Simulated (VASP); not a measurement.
Computed with PBE GGA, VASP's PBE PAW potentials (set 64) (plane waves; VASP).

Input for VASP

INCAR:
```
ALGO  =  Normal
EDIFF  =  1E-6
ENCUT  =  520
GGA  =  PE
ISIF  =  2
ISMEAR  =  0
LASPH  =  T
LCHARG  =  F
LREAL  =  F
LWAVE  =  F
NELM  =  100
PREC  =  Accurate
SIGMA  =  0.05
SYSTEM  =  LiH
```

File POSCAR:
```
LiH
2.8918790
  0.0000000000   0.7006956377   0.7134603488
  0.7225437164   0.0000000000   0.7134603488
  0.7225437164   0.7006956377   0.0000000000
Li H
1 1
Direct
  0.0000000000   0.0000000000   0.0000000000
  0.4851050000   0.5148950000   0.5148950000
```

### KPOINTS
```
Automatic mesh
0
Gamma
10 10 10
0 0 0
```

POTCAR, in this order: Li_sv H (PBE.64 set). Program: vasp_std.

The run wrote:

OSZICAR:
```
       N       E                     dE             d eps       ncg     rms          rms(c)
DAV:   1    -0.159415098622E+01   -0.15942E+01   -0.14270E+03  2076   0.607E+02
DAV:   2    -0.623764355403E+01   -0.46435E+01   -0.44940E+01  2880   0.661E+01
DAV:   3    -0.635058978332E+01   -0.11295E+00   -0.11295E+00  2406   0.931E+00
DAV:   4    -0.635242874254E+01   -0.18390E-02   -0.18390E-02  2832   0.954E-01
DAV:   5    -0.635244437081E+01   -0.15628E-04   -0.15628E-04  2526   0.573E-02    0.284E+00
DAV:   6    -0.616956048468E+01    0.18288E+00   -0.16352E-01  2262   0.180E+00    0.141E+00
DAV:   7    -0.611063298751E+01    0.58927E-01   -0.20984E-01  2694   0.228E+00    0.225E-01
DAV:   8    -0.611269847505E+01   -0.20655E-02   -0.57331E-03  2424   0.646E-01    0.452E-02
DAV:   9    -0.611264053711E+01    0.57938E-04   -0.23986E-04  2928   0.893E-02    0.103E-02
DAV:  10    -0.611263741774E+01    0.31194E-05   -0.69280E-06  2460   0.247E-02    0.343E-03
DAV:  11    -0.611263666318E+01    0.75456E-06   -0.58629E-07  1572   0.553E-03
   1 F= -.61126367E+01 E0= -.61126367E+01  d E =-.268185E-25
```

File OUTCAR:
```
------------------------ aborting loop because EDIFF is reached ----------------------------------------
  FORCE on cell =-STRESS in cart. coord.  units (eV):
  Direction    XX          YY          ZZ          XY          YZ          ZX
  --------------------------------------------------------------------------------------
  Total       -0.3601738     -0.2164820     -0.3191141      0.0000000      0.0000000      0.0000000
  in kB      -33.0285075    -19.8517415    -29.2632733      0.0000000      0.0000000      0.0000000
  external PRESSURE =     -27.3811741 kB  Pullay stress =       0.0000000 kB
  volume of cell :       17.47
      direct lattice vectors                 reciprocal lattice vectors
     0.000000000  2.026327000  2.063241000    -0.239290666  0.246751882  0.242337177
     2.089509000  0.000000000  2.063241000     0.239290666 -0.246751882  0.242337177
     2.089509000  2.026327000  0.000000000     0.239290666  0.246751882 -0.242337177
  FREE ENERGIE OF THE ION-ELECTRON SYSTEM (eV)
  ---------------------------------------------------
  free  energy   TOTEN  =        -6.1126366632 eV

  energy  without entropy=       -6.1126366632  energy(sigma->0) =       -6.11263666
```
(Selected blocks of OUTCAR.)

**OUTCAR**
```
 val. band max:       -0.1570691036   @ k =   0.5000   0.0000   0.5000

 cond. band min:       2.6131734196   @ k =   0.0000   0.5000   0.5000


 Fermi energy:         0.1907988787

 k-point     1 :       0.0000    0.0000    0.0000
  band No.  band energies     occupation
      1     -44.6510      2.00000
      2      -5.3996      2.00000
      3      14.7154      0.00000
      4      16.6795      0.00000
      5      16.8301      0.00000
      6      16.9887      0.00000

 k-point     2 :       0.1000    0.0000   -0.0000
  band No.  band energies     occupation
      1     -44.6478      2.00000
      2      -5.2284      2.00000
      3      13.4861      0.00000
      4      15.7580      0.00000
      5      16.4353      0.00000
      6      16.5302      0.00000

 k-point     3 :       0.2000    0.0000   -0.0000
  band No.  band energies     occupation
      1     -44.6392      2.00000
      2      -4.7271      2.00000
      3      10.5388      0.00000
      4      14.5024      0.00000
      5      15.8296      0.00000
      6      15.9410      0.00000

 k-point     4 :       0.3000    0.0000    0.0000
  band No.  band energies     occupation
      1     -44.6287      2.00000
      2      -3.9545      2.00000
      3       7.5862      0.00000
      4      13.5252      0.00000
      5      15.3813      0.00000
      6      15.6625      0.00000

 k-point     5 :       0.4000    0.0000    0.0000
  band No.  band energies     occupation
      1     -44.6202      2.00000
      2      -3.1042      2.00000
      3       5.3512      0.00000
      4      12.8923      0.00000
      5      15.2454      0.00000
      6      15.6780      0.00000

 k-point     6 :       0.5000   -0.0000    0.0000
  band No.  band energies     occupation
      1     -44.6170      2.00000
      2      -2.6768      2.00000
      3       4.4530      0.00000
      4      12.6737      0.00000
      5      15.2596      0.00000
      6      15.7714      0.00000
...
```

The compound is LiH in the rock salt structure. The cell was not relaxed at this level, atoms are displaced from their ideal sites.
